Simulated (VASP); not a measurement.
Energy against volume of Cu₃Au (L1_2). Calculation: LDA (Ceperley-Alder, Perdew-Zunger), VASP's LDA PAW potentials (set 64) (plane waves; VASP). Run with 520 eV cut-off, 8×8×8 Γ-centred mesh, first-order Methfessel-Paxton smearing of 0.10 eV, potentials Cu Au.

| V (Å³/atom) | E (eV/atom) |
|---|---|
| 11.695 | -4.65189 |
| 12.068 | -4.67436 |
| 12.441 | -4.68156 |
| 12.815 | -4.67584 |

Fit these four points and predict the energy of the run at 13.188 Å³/atom.

A cubic in V^(−2/3), the third-order Birch-Murnaghan form, passes through the four points with V0 = 12.45 Å³/atom and B0 = 183 GPa, and gives -4.6592 eV/atom there. The run gave -4.6593 eV/atom, -0.0 meV/atom from the fit; all five points give B0 = 183 GPa.

The compound is Cu3Au in the L1_2 structure. It was relaxed first, which changed the volume by -6 %.
